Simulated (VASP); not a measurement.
# InBi (F-43m) in VASP: notebook

InBi is run at these levels: PBEsol; tasks: electric field gradients.

Everything below comes from runs of VASP 6.6.1. Logs are shortened: lines on timing, memory, paths and dates and some standing lists are left out, and cuts for length are marked.

### 1 The cell of the first run

It takes space group F-43m (No. 216, cubic). Conventional cell: a = 6.282 Å, b = 6.282 Å, c = 6.282 Å, α = 90.00°, β = 90.00°, γ = 90.00°. Within 3.6 Å of In (site symmetry -43m) lie 4 Bi at 2.72 Å. Within 3.6 Å of Bi (site symmetry -43m) lie 4 In at 2.72 Å.

### 2 Electric field gradients, PBEsol (30.99 Å³/atom)

Input file INCAR:

```
PREC = Accurate
ENCUT = 520
EDIFF = 1E-8
ISMEAR = -1
SIGMA = 0.05
LREAL = F
LASPH = T
NELM = 80
ALGO = Normal
ISIF = 2
LWAVE = F
LCHARG = F
GGA = PS
LEFG = T
NBANDS = 21
```

Input file KPOINTS:

```
Automatic mesh
0
Gamma
  9 9 9
```

Input file POSCAR:

```
InBi
1.0
    0.0000000000      3.1409987276      3.1409987276
    3.1409987276      0.0000000000      3.1409987276
    3.1409987276      3.1409987276      0.0000000000
In Bi
1 1
Direct
    0.0000000000      0.0000000000      0.0000000000
    0.7500000000      0.7500000000      0.7500000000
```

Potentials or basis: VASP PAW PBE potentials, release 64 (In_d, Bi_d).

Launch:

```sh
> cat potpaw_PBE.64/In_d/POTCAR potpaw_PBE.64/Bi_d/POTCAR > POTCAR
> mpirun -np 1 vasp_std > vasp.out
```

OUTCAR:

```text
PREC = Accurate
   ENCUT = 520
   EDIFF = 1E-8
   ISMEAR = -1
   LREAL = F
   LASPH = T
   NELM = 80
   ISIF = 2
   GGA = PS

 ion  position               nearest neighbor table
   1  0.000  0.000  0.000-   2 2.72   2 2.72   2 2.72   2 2.72
   2  0.750  0.750  0.750-   1 2.72   1 2.72   1 2.72   1 2.72

  LATTYP: Found a face centered cubic cell.
 ALAT       =     6.2819974552

  Lattice vectors:

 A1 = (   0.0000000000,   3.1409987276,   3.1409987276)
 A2 = (   3.1409987276,   0.0000000000,   3.1409987276)
 A3 = (   3.1409987276,   3.1409987276,   0.0000000000)

Analysis of symmetry for initial positions (statically):
=====================================================================
 Subroutine PRICEL returns:
 Original cell was already a primitive cell.

 Routine SETGRP: Setting up the symmetry group for a
 face centered cubic supercell.

 Subroutine GETGRP returns: Found 24 space group operations
 (whereof 24 operations were pure point group operations)
 out of a pool of 48 trial point group operations.

The static configuration has the point symmetry T_d .

Analysis of symmetry for dynamics (positions and initial velocities):
=====================================================================
 Subroutine PRICEL returns:
 Original cell was already a primitive cell.

 Routine SETGRP: Setting up the symmetry group for a
 face centered cubic supercell.

 Subroutine GETGRP returns: Found 24 space group operations
 (whereof 24 operations were pure point group operations)
 out of a pool of 48 trial point group operations.

The dynamic configuration has the point symmetry T_d .

 Subroutine INISYM returns: Found 24 space group operations
 (whereof 24 operations are pure point group operations),
 and found     1 'primitive' translations

----------------------------------------------------------------------------------------

                                     Primitive cell

  volume of cell :      61.9774

  direct lattice vectors                    reciprocal lattice vectors
     0.000000000  3.140998728  3.140998728    -0.159185037  0.159185037  0.159185037
     3.140998728  0.000000000  3.140998728     0.159185037 -0.159185037  0.159185037
     3.140998728  3.140998728  0.000000000     0.159185037  0.159185037 -0.159185037

  length of vectors
     4.442043000  4.442043000  4.442043000     0.275716573  0.275716573  0.275716573

  position of ions in fractional coordinates (direct lattice)
     0.000000000  0.000000000  0.000000000
     0.750000000  0.750000000  0.750000000

  ion indices of the primitive-cell ions
   primitive index   ion index
                 1           1
                 2           2

----------------------------------------------------------------------------------------

 KPOINTS: Automatic mesh

Automatic generation of k-mesh.
 Grid dimensions read from file:
 generate k-points for:    9    9    9

 Generating k-lattice:

  Cartesian coordinates                     Fractional coordinates (reciprocal lattice)
    -0.017687226  0.017687226  0.017687226     0.111111111  0.000000000  0.000000000
     0.017687226 -0.017687226  0.017687226     0.000000000  0.111111111  0.000000000
     0.017687226  0.017687226 -0.017687226     0.000000000  0.000000000  0.111111111

  Length of vectors
     0.030635175  0.030635175  0.030635175

  Shift w.r.t. Gamma in fractional coordinates (k-lattice)
     0.000000000  0.000000000  0.000000000

 Subroutine IBZKPT returns following result:
 ===========================================

 Found     35 irreducible k-points:

 Following reciprocal coordinates:
            Coordinates               Weight
  0.000000  0.000000  0.000000      1.000000
  0.111111  0.000000  0.000000      8.000000
  0.222222  0.000000  0.000000      8.000000
  0.333333  0.000000  0.000000      8.000000
  0.444444  0.000000  0.000000      8.000000
  0.111111  0.111111  0.000000      6.000000
[... 16 lines left out ...]
 -0.333333  0.333333  0.000000     12.000000
  0.444444  0.444444  0.000000      6.000000
 [... further k-points ...]
   k-points           NKPTS =     35   k-points in BZ     NKDIM =     35   number of bands    NBANDS=     21
   number of dos      NEDOS =    301   number of ions     NIONS =      2
   total plane-waves  NPLWV =  46656
   dimension x,y,z NGX =    36 NGY =   36 NGZ =   36
   dimension x,y,z NGXF=    72 NGYF=   72 NGZF=   72
   ions per type =               1   1
   NGX,Y,Z   is equivalent  to a cutoff of  13.47, 13.47, 13.47 a.u.
   NGXF,Y,Z  is equivalent  to a cutoff of  26.95, 26.95, 26.95 a.u.
 SYSTEM =  unknown system
   PREC   = accura    normal or accurate (medium, high low for compatibility)
   ISTART =      0    job   : 0-new  1-cont  2-samecut
   ICHARG =      2    charge: 1-file 2-atom 10-const
   ISPIN  =      1    spin polarized calculation?
   LNONCOLLINEAR =      F non collinear calculations
   LSORBIT =      F    spin-orbit coupling
   LASPH  =      T    aspherical Exc in radial PAW
   ENCUT  =  520.0 eV  38.22 Ry    6.18 a.u.   8.26  8.26  8.26*2*pi/ulx,y,z
   NELM   =     80;   NELMIN=  2; NELMDL= -5     # of ELM steps
   EDIFF  = 0.1E-07   stopping-criterion for ELM
   LREAL  =      F    real-space projection
   EDIFFG = 0.1E-06   stopping-criterion for IOM
   NSW    =      0    number of steps for IOM
   IBRION =     -1    ionic relax: 0-MD 1-quasi-New 2-CG
   NFREE  =      0    steps in history (QN), initial steepest desc. (CG)
   ISIF   =      2    stress and relaxation
   ISYM   =      2    0-nonsym 1-usesym 2-fastsym
   POTIM  = 0.5000    time-step for ionic-motion
   TEBEG  =    0.0;   TEEND  =   0.0 temperature during run
   PSTRESS=    0.0 pullay stress
   NELECT =      28.0000    total number of electrons
   NUPDOWN=      -1.0000    fix difference up-down
   EMIN   =  10.00;   EMAX   =-10.00  energy-range for DOS
   EFERMI =   0.00;   METHOD = LEGACY
   ISMEAR =    -1;   SIGMA  =   0.05  broadening in eV -4-tet -1-fermi 0-gaus
   EFERMI_NEDOS =   21; number of points for ismear=-14 and -15
   IALGO  =     38    algorithm
   IMIX   =      4    mixing-type and parameters
     AMIX     =   0.40;   BMIX     =  1.00
     AMIX_MAG =   1.60;   BMIX_MAG =  1.00
  volume/ion in A,a.u.               =      30.99       209.12
  Fermi-wavevector in a.u.,A,eV,Ry     =   1.256174  2.373824 21.469623  1.577973
  Thomas-Fermi vector in A             =   2.389895
   LORBIT       =      0    0 simple, 1 ext, 2 COOP (PROOUT), +10 PAW based schemes
   GGA     = PS    functional components
   LHFCALC =     F    Hartree Fock is set to
   AEXX    =    0.0000 exact exchange contribution
   IVDW    =     0    specifies the selected vdW correction
   LEPSILON=     F    determine dielectric tensor
   LRPA    =     F    only Hartree local field effects (RPA)
 non-spin polarized calculation
  energy-cutoff  :      520.00
  volume of cell :       61.98
 maximum number of plane-waves:      1691
 NGX is ok and might be reduce to    36
   NGX = 17   NGY = 17   NGZ = 17

 number of electron      28.0000000 magnetization

 Free energy of the ion-electron system (eV)
  ---------------------------------------------------
  ext. energy  EPLUGINS =         0.00000000
  ---------------------------------------------------
  free energy    TOTEN  =        -6.75981117 eV

  energy without entropy =       -6.75862095  energy(sigma->0) =       -6.75921606

 E-fermi :   6.8104     XC(G=0):  -9.6580

 val. band max:        6.6201862744   @ k =   0.1111   0.0000   0.0000
 cond. band min:       6.8543875810   @ k =   0.0000   0.0000   0.0000
 fundamental gap:      0.2342013065
 Fermi energy:         6.8103945973

 k-point     1 :       0.0000    0.0000    0.0000
  band No.  band energies     occupation
      1     -16.0512      2.00000
      2     -16.0512      2.00000
      3     -16.0512      2.00000
      4     -15.9913      2.00000
      5     -15.9913      2.00000
      6      -8.3214      2.00000
[... 13 lines left out ...]
     20      15.0376      0.00000
     21      15.0376      0.00000

 k-point     2 :       0.1111    0.0000    0.0000
  band No.  band energies     occupation
      1     -16.0513      2.00000
      2     -16.0507      2.00000
      3     -16.0507      2.00000
      4     -15.9906      2.00000
      5     -15.9906      2.00000
      6      -8.3443      2.00000
[... 13 lines left out ...]
     20      14.3741      0.00000
     21      14.3741      0.00000
[... 487 lines left out ...]
      5     -15.9814      2.00000
      6      -8.5234      2.00000
[... 13 lines left out ...]
     20      14.7814      0.00000
     21      17.6885      0.00000

 k-point    24 :       0.4444    0.4444    0.0000
  band No.  band energies     occupation
      1     -16.0611      2.00000
      2     -16.0405      2.00000
      3     -16.0405      2.00000
      4     -15.9941      2.00000
      5     -15.9760      2.00000
      6      -8.5386      2.00000
[... 13 lines left out ...]
     20      17.6713      0.00000
     21      17.7305      0.00000

 [... further k-points ...]
[... 5 lines left out ...]
  --------------------------------------------------------------------------------------
  -------------------------------------------------------------------------------------
  Total        4.5395436      4.5395436      4.5395436     -0.0000000     -0.0000000     -0.0000000
  in kB      117.3517311    117.3517311    117.3517311     -0.0000000     -0.0000000     -0.0000000
  external PRESSURE =     117.3517311 kB  Pullay stress =       0.0000000 kB

 VOLUME and BASIS-vectors are now :
 -----------------------------------------------------------------------------
  energy-cutoff  :      520.00
  volume of cell :       61.98
      direct lattice vectors                 reciprocal lattice vectors
     0.000000000  3.140998728  3.140998728    -0.159185037  0.159185037  0.159185037
     3.140998728  0.000000000  3.140998728     0.159185037 -0.159185037  0.159185037
     3.140998728  3.140998728  0.000000000     0.159185037  0.159185037 -0.159185037

 POSITION                                       TOTAL-FORCE (eV/Angst)
 -----------------------------------------------------------------------------------
      0.00000      0.00000      0.00000         0.000000      0.000000      0.000000
      4.71150      4.71150      4.71150        -0.000000     -0.000000     -0.000000
 -----------------------------------------------------------------------------------
    total drift:                               -0.000000     -0.000000     -0.000000

  FREE ENERGIE OF THE ION-ELECTRON SYSTEM (eV)
  ---------------------------------------------------
  free  energy   TOTEN  =        -6.7598111720 eV

  energy  without entropy=       -6.7586209482  energy(sigma->0) =       -6.75921606

 Electric field gradients (V/A^2)
---------------------------------------------------------------------
 ion       V_xx      V_yy      V_zz      V_xy      V_xz      V_yz
---------------------------------------------------------------------
   1      -0.000    -0.000     0.000    -0.002    -0.002    -0.002
   2       0.000     0.000    -0.000    -0.002    -0.002    -0.002
---------------------------------------------------------------------

 Electric field gradients after diagonalization (V/A^2)
 (convention: |V_zz| > |V_xx| > |V_yy|)
----------------------------------------------------------------------
 ion       V_xx      V_yy      V_zz     asymmetry (V_yy - V_xx)/ V_zz
----------------------------------------------------------------------
   1       0.002     0.002    -0.004       0.000
   2       0.002     0.002    -0.003       0.000
----------------------------------------------------------------------

           NMR quadrupolar parameters

 Cq : quadrupolar parameter    Cq=e*Q*V_zz/h
 eta: asymmetry parameters     (V_yy - V_xx)/ V_zz
 Q  : nuclear electric quadrupole moment in mb (millibarn)
----------------------------------------------------------------------
 ion       Cq(MHz)       eta       Q (mb)
----------------------------------------------------------------------
   1      -0.000       0.000       1.000
   2      -0.000       0.000       1.000
----------------------------------------------------------------------
```

It took 28 s on 1 thread of AMD EPYC 9R45 (Zen 5), shared host; peak memory 0.19 GiB.

What came out:

```yaml
Free_energy: -6.7598 eV
Pressure: 11.7 GPa
Band_gap_on_the_k_mesh: zero (filled and empty bands touch)
Largest_electric_field_gradient_by_atom: under 0.05 V/Å² on every atom
```

Levels at points of the mesh, in eV from the Fermi level:
```csv
k point,band 10,band 11,band 12,band 13,band 14,band 15,band 16,band 17,band 18,band 19
"(0.00, 0.00, 0.00)",-15.01,-12.95,-0.93,0.04,0.04,0.04,2.87,2.87,2.87,4.98
```

Caveat: the cell stands under pressure; the PAW data sets were made with another functional, which shifts forces and pressure a little; spin-orbit coupling is left out, which moves the levels of the heavy elements.

### 3 Electric field gradients, PBEsol (34.86 Å³/atom)

This run uses another cell than the first one, of 34.86 Å³/atom.

Input file INCAR:

```
SYSTEM = InBi
ALGO = Normal
EDIFF = 1E-8
ENCUT = 520
GGA = PS
ISIF = 2
ISMEAR = -1
LASPH = .TRUE.
LCHARG = .FALSE.
LEFG = .TRUE.
LREAL = .FALSE.
LWAVE = .FALSE.
NBANDS = 21
NELM = 60
PREC = Accurate
SIGMA = 0.05
```

Input file KPOINTS:

```
k-points
0
G
  9 9 9
  0 0 0
```

Input file POSCAR:

```
InBi
1.0
    0.0000000000      3.2667703207      3.2667703207
    3.2667703207      0.0000000000      3.2667703207
    3.2667703207      3.2667703207      0.0000000000
In Bi
1 1
Direct
    0.0000000000      0.0000000000      0.0000000000
    0.7500000000      0.7500000000      0.7500000000
```

Potentials or basis: VASP PAW PBE potentials, release 64 (In_d, Bi_d).

Launch:

```sh
> cat potpaw_PBE.64/In_d/POTCAR potpaw_PBE.64/Bi_d/POTCAR > POTCAR
> mpirun -np 1 vasp_std > vasp.out
```

OUTCAR:

```text
SYSTEM = InBi
   EDIFF = 1E-8
   ENCUT = 520
   GGA = PS
   ISIF = 2
   ISMEAR = -1
   LASPH = .TRUE.
   LREAL = .FALSE.
   NELM = 60
   PREC = Accurate

 ion  position               nearest neighbor table
   1  0.000  0.000  0.000-   2 2.83   2 2.83   2 2.83   2 2.83
   2  0.750  0.750  0.750-   1 2.83   1 2.83   1 2.83   1 2.83

  LATTYP: Found a face centered cubic cell.
 ALAT       =     6.5335406414

  Lattice vectors:

 A1 = (   0.0000000000,   3.2667703207,   3.2667703207)
 A2 = (   3.2667703207,   0.0000000000,   3.2667703207)
 A3 = (   3.2667703207,   3.2667703207,   0.0000000000)

Analysis of symmetry for initial positions (statically):
=====================================================================
 Subroutine PRICEL returns:
 Original cell was already a primitive cell.

 Routine SETGRP: Setting up the symmetry group for a
 face centered cubic supercell.

 Subroutine GETGRP returns: Found 24 space group operations
 (whereof 24 operations were pure point group operations)
 out of a pool of 48 trial point group operations.

The static configuration has the point symmetry T_d .

Analysis of symmetry for dynamics (positions and initial velocities):
=====================================================================
 Subroutine PRICEL returns:
 Original cell was already a primitive cell.

 Routine SETGRP: Setting up the symmetry group for a
 face centered cubic supercell.

 Subroutine GETGRP returns: Found 24 space group operations
 (whereof 24 operations were pure point group operations)
 out of a pool of 48 trial point group operations.

The dynamic configuration has the point symmetry T_d .

 Subroutine INISYM returns: Found 24 space group operations
[... 145 lines left out ...]

 val. band max:        5.3447521060   @ k =   0.4444   0.0000   0.0000
 cond. band min:       5.4566601650   @ k =   0.0000   0.0000   0.0000
 fundamental gap:      0.1119080590
 Fermi energy:         5.3568337651

 k-point     1 :       0.0000    0.0000    0.0000
  band No.  band energies     occupation
      1     -17.1448      2.00000
      2     -17.1448      2.00000
      3     -17.1448      2.00000
      4     -17.1049      2.00000
      5     -17.1049      2.00000
      6      -9.3546      2.00000
[... 565 lines left out ...]
     20      15.4754      0.00000
     21      15.9890      0.00000

 [... further k-points ...]
[... 5 lines left out ...]
  --------------------------------------------------------------------------------------
  -------------------------------------------------------------------------------------
  Total        1.6009450      1.6009450      1.6009450      0.0000000      0.0000000     -0.0000000
  in kB       36.7875779     36.7875779     36.7875779      0.0000000      0.0000000     -0.0000000
  external PRESSURE =      36.7875779 kB  Pullay stress =       0.0000000 kB

 VOLUME and BASIS-vectors are now :
 -----------------------------------------------------------------------------
  energy-cutoff  :      520.00
  volume of cell :       69.72
      direct lattice vectors                 reciprocal lattice vectors
     0.000000000  3.266770321  3.266770321    -0.153056368  0.153056368  0.153056368
     3.266770321  0.000000000  3.266770321     0.153056368 -0.153056368  0.153056368
     3.266770321  3.266770321  0.000000000     0.153056368  0.153056368 -0.153056368

 POSITION                                       TOTAL-FORCE (eV/Angst)
 -----------------------------------------------------------------------------------
      0.00000      0.00000      0.00000         0.000000      0.000000      0.000000
      4.90016      4.90016      4.90016        -0.000000     -0.000000     -0.000000
 -----------------------------------------------------------------------------------
    total drift:                               -0.000000     -0.000000     -0.000000

  FREE ENERGIE OF THE ION-ELECTRON SYSTEM (eV)
  ---------------------------------------------------
  free  energy   TOTEN  =        -7.1160561074 eV

  energy  without entropy=       -7.1135196559  energy(sigma->0) =       -7.11478788

 Electric field gradients (V/A^2)
---------------------------------------------------------------------
 ion       V_xx      V_yy      V_zz      V_xy      V_xz      V_yz
---------------------------------------------------------------------
   1       0.000     0.000    -0.000     0.002     0.002     0.002
   2      -0.000     0.000    -0.000     0.001     0.001     0.001
---------------------------------------------------------------------

 Electric field gradients after diagonalization (V/A^2)
 (convention: |V_zz| > |V_xx| > |V_yy|)
----------------------------------------------------------------------
 ion       V_xx      V_yy      V_zz     asymmetry (V_yy - V_xx)/ V_zz
----------------------------------------------------------------------
   1      -0.002    -0.002     0.004       0.000
   2      -0.001    -0.001     0.002       0.000
----------------------------------------------------------------------

           NMR quadrupolar parameters

 Cq : quadrupolar parameter    Cq=e*Q*V_zz/h
 eta: asymmetry parameters     (V_yy - V_xx)/ V_zz
 Q  : nuclear electric quadrupole moment in mb (millibarn)
----------------------------------------------------------------------
 ion       Cq(MHz)       eta       Q (mb)
----------------------------------------------------------------------
   1       0.000       0.000       1.000
   2       0.000       0.000       1.000
----------------------------------------------------------------------
```

stdout:

```text
POSCAR found type information on POSCAR InBi
 POSCAR found :  2 types and       2 ions
 scaLAPACK will be used
 -----------------------------------------------------------------------------
|                                                                             |
|                                                                             |
|     You enforced a specific xc type in the INCAR file but a different       |
|     I HOPE YOU KNOW WHAT YOU ARE DOING!                                     |
|                                                                             |
 -----------------------------------------------------------------------------

 LDA part: xc-table for (Slater+PW92), standard interpolation
 POSCAR, INCAR and KPOINTS ok, starting setup
 FFT: planning ... GRIDC
 FFT: planning ... GRID_SOFT
 FFT: planning ... GRID
 WAVECAR not read
 entering main loop
ion   1

ion   2
```

It took 30 s on 1 thread of AMD EPYC 9R45 (Zen 5), shared host; peak memory 0.2 GiB.

Results:

| Property | Result |
| --- | --- |
| Free energy | -7.1161 eV |
| Pressure | 3.7 GPa |
| Band gap on the k mesh | zero (bands 14 and 15 overlap by 0.11 eV) |
| Largest electric field gradient by atom | under 0.05 V/Å² on every atom |

Caveat: the cell stands under pressure; the PAW data sets were made with another functional, which shifts forces and pressure a little; spin-orbit coupling is left out, which moves the levels of the heavy elements.

[end of part 1 of 2]

The gap in the log of VASP goes by the Fermi energy; the results here count the filled bands.